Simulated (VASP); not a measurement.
These are PBE0 hybrid, VASP's PBE PAW potentials (set 64) (plane waves; VASP) values and carry that method's errors.

The input files of a VASP run:

### INCAR
```
GGA=PE   ! PBE
EDIFF=1E-6
SYSTEM=CsSnI3
ISIF=2
LREAL=.False.
ISMEAR=-1   ! Fermi-Dirac
PREC=Accurate
AEXX=0.25
LHFCALC=.True.
HFRCUT=-1
ALGO=Normal
LASPH=.True.
ENCUT=300   ! plane-wave cut-off (eV)
ISYM=3
PRECFOCK=Fast
LCHARG=.False.
LWAVE=.False.
LMAXMIX=4
SIGMA=0.02   ! width (eV)
NELM=100
```

File POSCAR:
```
CsSnI3
1
    6.2755430000     0.0000000000     0.0000000000
    0.0000000000     6.2755430000     0.0000000000
    0.0000000000     0.0000000000     6.2755430000
Cs Sn I
1 1 3
Direct
  0.5000000000   0.5000000000   0.5000000000
  0.0000000000   0.0000000000   0.0000000000
  0.5000000000   0.0000000000   0.0000000000
  0.0000000000   0.5000000000   0.0000000000
  0.0000000000   0.0000000000   0.5000000000
```

**KPOINTS**
```
K-points
0
Gamma
3 3 3
0 0 0
```

POTCAR, in this order: Cs_sv Sn_d I (PBE.64 set). Program: vasp_std.

What VASP printed:

### OUTCAR
```
 ion  position               nearest neighbor table
   1  0.500  0.500  0.500-
   2  0.000  0.000  0.000-   3 3.14   4 3.14   5 3.14   5 3.14   4 3.14   3 3.14
   3  0.500  0.000  0.000-   2 3.14   2 3.14
   4  0.000  0.500  0.000-   2 3.14   2 3.14
   5  0.000  0.000  0.500-   2 3.14   2 3.14
  LATTYP: Found a simple cubic cell.
 ALAT       =     6.2755430000
 Subroutine PRICEL returns:
 Original cell was already a primitive cell.
 Subroutine GETGRP returns: Found 48 space group operations
The static configuration has the point symmetry O_h .
The dynamic configuration has the point symmetry O_h .
 Subroutine INISYM returns: Found 48 space group operations
 Subroutine IBZKPT returns following result:
 Found      4 irreducible k-points:

 Following reciprocal coordinates:
            Coordinates               Weight
  0.000000  0.000000  0.000000      1.000000
  0.333333  0.000000  0.000000      6.000000
  0.333333  0.333333  0.000000     12.000000
  0.333333  0.333333  0.333333      8.000000
 Subroutine IBZKPT_HF returns following result:
   k-points           NKPTS =      4   k-points in BZ     NKDIM =     27   number of bands    NBANDS=     26
...
```

File OSZICAR:
```
       N       E                     dE             d eps       ncg     rms          rms(c)
DAV:   1    -0.564502585474E+04   -0.56450E+04   -0.14237E+04   224   0.101E+03
DAV:   2    -0.592294634745E+04   -0.27792E+03   -0.27284E+03   260   0.249E+02
DAV:   3    -0.595374016473E+04   -0.30794E+02   -0.30737E+02   242   0.101E+02
DAV:   4    -0.595463050703E+04   -0.89034E+00   -0.88990E+00   320   0.202E+01
DAV:   5    -0.185345045476E+02    0.59361E+04   -0.20004E+01   218   0.343E+01    0.818E+00
DAV:   6    -0.184435984990E+02    0.90906E-01   -0.19709E+00   222   0.725E+00    0.614E+00
DAV:   7    -0.184612021542E+02   -0.17604E-01   -0.44888E-01   294   0.268E+00    0.471E+00
DAV:   8    -0.184695874665E+02   -0.83853E-02   -0.48029E-02   244   0.881E-01    0.296E+00
DAV:   9    -0.184683751634E+02    0.12123E-02   -0.58808E-03   244   0.391E-01    0.169E+00
DAV:  10    -0.184676934032E+02    0.68176E-03   -0.19407E-03   226   0.234E-01    0.916E-01
DAV:  11    -0.184676530154E+02    0.40388E-04   -0.79183E-04   236   0.138E-01    0.468E-01
DAV:  12    -0.184677026746E+02   -0.49659E-04   -0.26265E-04   258   0.787E-02    0.239E-01
DAV:  13    -0.184677355277E+02   -0.32853E-04   -0.11191E-04   230   0.507E-02    0.125E-01
DAV:  14    -0.184677559748E+02   -0.20447E-04   -0.61904E-05   242   0.363E-02    0.682E-02
DAV:  15    -0.184677684928E+02   -0.12518E-04   -0.34120E-05   238   0.260E-02    0.386E-02
DAV:  16    -0.184677756637E+02   -0.71709E-05   -0.18145E-05   226   0.188E-02    0.226E-02
DAV:  17    -0.184677795895E+02   -0.39258E-05   -0.96530E-06   198   0.135E-02    0.139E-02
DAV:  18    -0.184677816638E+02   -0.20743E-05   -0.52211E-06   192   0.102E-02    0.896E-03
DAV:  19    -0.184677827557E+02   -0.10919E-05   -0.27790E-06   198   0.739E-03    0.612E-03
DAV:  20    -0.184677833028E+02   -0.54716E-06   -0.13490E-06   146   0.537E-03
   1 F= -.18467783E+02 E0= -.18467783E+02  d E =-.315113E-12
```

File OUTCAR:
```
------------------------ aborting loop because EDIFF is reached ----------------------------------------
  FORCE on cell =-STRESS in cart. coord.  units (eV):
  Direction    XX          YY          ZZ          XY          YZ          ZX
  --------------------------------------------------------------------------------------
  Total       -1.1993250     -1.1993250     -1.1993250     -0.0000000     -0.0000000      0.0000000
  in kB       -7.7748770     -7.7748770     -7.7748770     -0.0000000     -0.0000000      0.0000000
  external PRESSURE =      -7.7748770 kB  Pullay stress =       0.0000000 kB
  volume of cell :      247.15
      direct lattice vectors                 reciprocal lattice vectors
     6.275543000  0.000000000  0.000000000     0.159348761  0.000000000  0.000000000
     0.000000000  6.275543000  0.000000000     0.000000000  0.159348761  0.000000000
     0.000000000  0.000000000  6.275543000     0.000000000  0.000000000  0.159348761
 POSITION                                       TOTAL-FORCE (eV/Angst)
 -----------------------------------------------------------------------------------
      3.13777      3.13777      3.13777         0.000000      0.000000      0.000000
      0.00000      0.00000      0.00000         0.000000      0.000000      0.000000
      3.13777      0.00000      0.00000         0.000000      0.000000      0.000000
      0.00000      3.13777      0.00000         0.000000      0.000000      0.000000
      0.00000      0.00000      3.13777         0.000000      0.000000      0.000000
 -----------------------------------------------------------------------------------
    total drift:                                0.000018     -0.000003      0.000001
  FREE ENERGIE OF THE ION-ELECTRON SYSTEM (eV)
  ---------------------------------------------------
  free  energy   TOTEN  =       -18.4677833028 eV

  energy  without entropy=      -18.4677833028  energy(sigma->0) =      -18.46778330

  exchange ACFDT corr.  =         0.00000000  see jH, gK, PRB 81, 115126
```
(Selected blocks of OUTCAR.)

### OUTCAR
```
 val. band max:        0.3708111751   @ k =   0.3333   0.3333   0.3333

 cond. band min:       4.6056016818   @ k =   0.3333   0.3333   0.3333


 Fermi energy:         0.9249637409

 k-point     1 :       0.0000    0.0000    0.0000
  band No.  band energies     occupation
      1     -22.4076      2.00000
      2     -22.4076      2.00000
      3     -22.3850      2.00000
      4     -22.3850      2.00000
      5     -22.3850      2.00000
      6     -22.2401      2.00000
      7     -12.6138      2.00000
      8     -11.8766      2.00000
      9     -11.8766      2.00000
     10      -8.0113      2.00000
     11      -8.0113      2.00000
     12      -8.0113      2.00000
     13      -4.7642      2.00000
     14      -3.1917      2.00000
     15      -3.1917      2.00000
     16      -3.1917      2.00000
     17      -0.7956      2.00000
     18      -0.7956      2.00000
     19      -0.7956      2.00000
     20      -0.6060      2.00000
     21      -0.6060      2.00000
     22      -0.6060      2.00000
     23       5.3808      0.00000
     24       6.3971      0.00000
     25       6.3971      0.00000
     26       6.7523      0.00000

 k-point     2 :       0.3333    0.0000    0.0000
  band No.  band energies     occupation
      1     -22.4076      2.00000
      2     -22.4074      2.00000
      3     -22.3849      2.00000
      4     -22.3849      2.00000
      5     -22.3848      2.00000
      6     -22.2397      2.00000
      7     -12.4835      2.00000
      8     -12.0282      2.00000
      9     -11.8739      2.00000
     10      -8.0059      2.00000
     11      -8.0059      2.00000
     12      -7.9964      2.00000
     13      -5.6156      2.00000
     14      -3.0892      2.00000
     15      -3.0892      2.00000
     16      -1.7354      2.00000
     17      -0.9724      2.00000
     18      -0.9724      2.00000
     19      -0.9108      2.00000
     20      -0.7136      2.00000
     21      -0.7136      2.00000
     22      -0.3067      2.00000
...
```

At this cut-off the stress carries a Pulay error, which pulls relaxed volumes low. Unless said otherwise, spin-orbit coupling is left out, though it shifts the bands of the heavy elements here. The band edges printed are only those on the mesh: a Γ-centred 3×3×3 mesh misses R (0.5, 0.5, 0.5), where cubic CsSnI3 has its direct gap, so the gap read from them is far too large.

The structure comes from a computed database's CsSnI3 entry; how it stands against other phases isn't given here. The cell was not relaxed at this level.
